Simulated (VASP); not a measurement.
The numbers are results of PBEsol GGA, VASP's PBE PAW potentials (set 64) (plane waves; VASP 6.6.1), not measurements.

A VASP calculation is set up with these files.

File POSCAR:
```
Ni3Si
1
    3.4580520000     0.0000000000     0.0000000000
    0.0000000000     3.4580520000     0.0000000000
    0.0000000000     0.0000000000     3.4580520000
Si Ni
1 3
Direct
  0.0000000000   0.0000000000   0.0000000000
  0.0000000000   0.5000000000   0.5000000000
  0.5000000000   0.0000000000   0.5000000000
  0.5000000000   0.5000000000   0.0000000000
```

**INCAR**
```
SYSTEM = Ni3Si
PREC = Accurate
ENCUT = 300
EDIFF = 1E-6
NELM = 100
ALGO = Normal
LREAL = .FALSE.
LASPH = .TRUE.
ISMEAR = 0
SIGMA = 0.1
GGA = PS
LMAXMIX = 4
LWAVE = .FALSE.
LCHARG = .FALSE.
ISIF = 2
```

File KPOINTS:
```
Automatic mesh
0
Gamma
7 7 7
```

POTCAR, in this order: Si Ni (PBE.64 set). Program: vasp_std.

The run wrote:

OSZICAR:
```
       N       E                     dE             d eps       ncg     rms          rms(c)
DAV:   1     0.150263026016E+03    0.15026E+03   -0.11053E+04   840   0.142E+03
DAV:   2    -0.232340310557E+02   -0.17350E+03   -0.16694E+03   840   0.309E+02
DAV:   3    -0.303967145014E+02   -0.71627E+01   -0.69667E+01   933   0.821E+01
DAV:   4    -0.305517016380E+02   -0.15499E+00   -0.15276E+00   945   0.105E+01
DAV:   5    -0.305570256837E+02   -0.53240E-02   -0.53230E-02  1006   0.195E+00    0.213E+01
DAV:   6    -0.298983989402E+02    0.65863E+00   -0.60231E+01   955   0.121E+02    0.166E+01
DAV:   7    -0.264113404374E+02    0.34871E+01   -0.16865E+01   938   0.650E+01    0.454E+00
DAV:   8    -0.263425428965E+02    0.68798E-01   -0.72220E-01   918   0.667E+00    0.144E+00
DAV:   9    -0.263246386533E+02    0.17904E-01   -0.30932E-02  1140   0.239E+00    0.578E-01
DAV:  10    -0.263218170293E+02    0.28216E-02   -0.36035E-03  1078   0.465E-01    0.191E-01
DAV:  11    -0.263215696669E+02    0.24736E-03   -0.54322E-04  1274   0.264E-01    0.476E-02
DAV:  12    -0.263215632578E+02    0.64091E-05   -0.65537E-05   885   0.884E-02    0.143E-02
DAV:  13    -0.263215627822E+02    0.47562E-06   -0.70981E-06   910   0.176E-02
   1 F= -.26321563E+02 E0= -.26318488E+02  d E =-.614893E-02
```

### OUTCAR
```
------------------------ aborting loop because EDIFF is reached ----------------------------------------
  FORCE on cell =-STRESS in cart. coord.  units (eV):
  Direction    XX          YY          ZZ          XY          YZ          ZX
  --------------------------------------------------------------------------------------
  Total        0.1233653      0.1233653      0.1233653     -0.0000000      0.0000000     -0.0000000
  in kB        4.7797917      4.7797917      4.7797917     -0.0000000      0.0000000     -0.0000000
  external PRESSURE =       4.7797917 kB  Pullay stress =       0.0000000 kB
  volume of cell :       41.35
      direct lattice vectors                 reciprocal lattice vectors
     3.458052000  0.000000000  0.000000000     0.289180151  0.000000000  0.000000000
     0.000000000  3.458052000  0.000000000     0.000000000  0.289180151  0.000000000
     0.000000000  0.000000000  3.458052000     0.000000000  0.000000000  0.289180151
 POSITION                                       TOTAL-FORCE (eV/Angst)
 -----------------------------------------------------------------------------------
      0.00000      0.00000      0.00000         0.000000      0.000000      0.000000
      0.00000      1.72903      1.72903         0.000000      0.000000      0.000000
      1.72903      0.00000      1.72903         0.000000      0.000000      0.000000
      1.72903      1.72903      0.00000         0.000000      0.000000      0.000000
 -----------------------------------------------------------------------------------
    total drift:                               -0.000000     -0.000000      0.000000
  FREE ENERGIE OF THE ION-ELECTRON SYSTEM (eV)
  ---------------------------------------------------
  free  energy   TOTEN  =       -26.3215627822 eV

  energy  without entropy=      -26.3154138513  energy(sigma->0) =      -26.31848832
```
(Selected blocks of OUTCAR.)

OUTCAR:
```
 val. band max:       11.0637991259   @ k =   0.1429   0.1429   0.1429

 cond. band min:      11.1844532734   @ k =   0.0000   0.0000   0.0000


 Fermi energy:        11.1463440164

 k-point     1 :       0.0000    0.0000    0.0000
  band No.  band energies     occupation
      1      -1.1231      2.00000
      2       5.9923      2.00000
      3       6.8238      2.00000
      4       6.8238      2.00000
      5       7.3732      2.00000
      6       7.3732      2.00000
      7       7.3732      2.00000
      8       9.5006      2.00000
      9       9.5006      2.00000
     10       9.5006      2.00000
     11      10.2049      2.00000
     12      10.2049      2.00000
     13      10.2049      2.00000
     14      10.5061      2.00000
     15      10.5061      2.00000
     16      10.8452      1.99998
     17      11.1845      0.58992
     18      11.1845      0.58992
     19      11.1845      0.58992
     20      16.3769      0.00000
     21      17.6775      0.00000

 k-point     2 :       0.1429    0.0000    0.0000
  band No.  band energies     occupation
      1      -0.8764      2.00000
      2       5.9890      2.00000
      3       6.5271      2.00000
      4       6.9995      2.00000
      5       7.3554      2.00000
      6       7.3554      2.00000
      7       7.4456      2.00000
      8       9.1263      2.00000
      9       9.1263      2.00000
     10       9.4197      2.00000
     11       9.6142      2.00000
     12      10.3088      2.00000
     13      10.3088      2.00000
     14      10.4754      2.00000
     15      10.5088      2.00000
     16      10.7410      2.00000
     17      11.1847      0.58740
     18      11.6757      0.00000
     19      11.6757      0.00000
     20      16.7194      0.00000
     21      17.6116      0.00000

 k-point     3 :       0.2857    0.0000    0.0000
  band No.  band energies     occupation
      1      -0.1695      2.00000
      2       4.9086      2.00000
      3       6.6364      2.00000
...
```

At this cut-off the stress carries a Pulay error, which pulls relaxed volumes low.

The structure is a typed Ni3Si crystal. The cell was not relaxed at this level. The run is not spin-polarised, so no magnetic state was tried.
